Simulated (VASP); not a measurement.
Computed with PBE GGA, VASP's PBE PAW potentials (set 64) (plane waves; VASP).

The input files of a VASP run:

INCAR:
```
ALGO = Fast
EDIFF = 1E-5
EDIFFG = -0.03
ENCUT = 400
GGA = PE
IBRION = 2
ISIF = 2
ISMEAR = 0
ISPIN = 2
ISYM = 0
LASPH = T
LCHARG = F
LMAXMIX = 4
LORBIT = 10
LREAL = Auto
LWAVE = T
MAGMOM = 63*0.0159
NELECT = 251.0
NELM = 100
NELMIN = 4
NSW = 60
NUPDOWN = 1
PREC = Normal
SIGMA = 0.05
SYSTEM = Ga31As32
```

### POSCAR
```
Ga31As32
1
   11.5222104216     0.0000000000     0.0000000000
    0.0000000000    11.5222104216    -0.0000000000
   -0.0000000000    -0.0000000000    11.5222104216
Ga As
31 32
Direct
  0.5000000000   0.0000000000   0.0000000000
  0.7500000000   0.2500000000   0.0000000000
  0.7500000000   0.0000000000   0.2500000000
  0.0000000000   0.0000000000   0.0000000000
  0.2500000000   0.2500000000   0.0000000000
  0.5000000000   0.5000000000   0.0000000000
  0.7500000000   0.7500000000   0.0000000000
  0.2500000000   0.0000000000   0.2500000000
  0.5000000000   0.2500000000   0.2500000000
  0.7500000000   0.5000000000   0.2500000000
  0.5000000000   0.0000000000   0.5000000000
  0.7500000000   0.2500000000   0.5000000000
  0.7500000000   0.0000000000   0.7500000000
  0.0000000000   0.5000000000   0.0000000000
  0.2500000000   0.7500000000   0.0000000000
  0.0000000000   0.2500000000   0.2500000000
  0.2500000000   0.5000000000   0.2500000000
  0.5000000000   0.7500000000   0.2500000000
  0.0000000000   0.0000000000   0.5000000000
  0.2500000000   0.2500000000   0.5000000000
  0.7500000000   0.7500000000   0.5000000000
  0.2500000000   0.0000000000   0.7500000000
  0.5000000000   0.2500000000   0.7500000000
  0.7500000000   0.5000000000   0.7500000000
  0.0000000000   0.7500000000   0.2500000000
  0.0000000000   0.5000000000   0.5000000000
  0.2500000000   0.7500000000   0.5000000000
  0.0000000000   0.2500000000   0.7500000000
  0.2500000000   0.5000000000   0.7500000000
  0.5000000000   0.7500000000   0.7500000000
  0.0000000000   0.7500000000   0.7500000000
  0.6250000000   0.1250000000   0.1250000000
  0.8750000000   0.3750000000   0.1250000000
  0.8750000000   0.1250000000   0.3750000000
  0.1250000000   0.1250000000   0.1250000000
  0.3750000000   0.3750000000   0.1250000000
  0.6250000000   0.6250000000   0.1250000000
  0.8750000000   0.8750000000   0.1250000000
  0.3750000000   0.1250000000   0.3750000000
  0.6254130000   0.3791350000   0.3785160000
  0.8750000000   0.6250000000   0.3750000000
  0.6250000000   0.1250000000   0.6250000000
  0.8750000000   0.3750000000   0.6250000000
  0.8750000000   0.1250000000   0.8750000000
  0.1250000000   0.6250000000   0.1250000000
  0.3750000000   0.8750000000   0.1250000000
  0.1250000000   0.3750000000   0.3750000000
  0.3759360000   0.6266890000   0.3753570000
  0.6250000000   0.8750000000   0.3750000000
  0.1250000000   0.1250000000   0.6250000000
  0.3760740000   0.3791450000   0.6264650000
  0.6245300000   0.6225620000   0.6284130000
  0.8750000000   0.8750000000   0.6250000000
  0.3750000000   0.1250000000   0.8750000000
  0.6250000000   0.3750000000   0.8750000000
  0.8750000000   0.6250000000   0.8750000000
  0.1250000000   0.8750000000   0.3750000000
  0.1250000000   0.6250000000   0.6250000000
  0.3750000000   0.8750000000   0.6250000000
  0.1250000000   0.3750000000   0.8750000000
  0.3750000000   0.6250000000   0.8750000000
  0.6250000000   0.8750000000   0.8750000000
  0.1250000000   0.8750000000   0.8750000000
```

**KPOINTS**
```
kpoints
0
Gamma
 1 1 1
```

POTCAR, in this order: Ga As (PBE.64 set). Program: vasp_gam.

### Question
What will the output report for the number of irreducible k-points (NKPTS), largest plane-wave count, FFT grid (NGX, NGY, NGZ)?

### Answer

The number of irreducible k-points (NKPTS) comes out as 1 and the largest plane-wave count is 13913. The FFT grid (NGX, NGY, NGZ) is 56 × 56 × 56.

The cell is a supercell with a defect, built from GaAs (zinc blende): vac_Ga, charge +2.
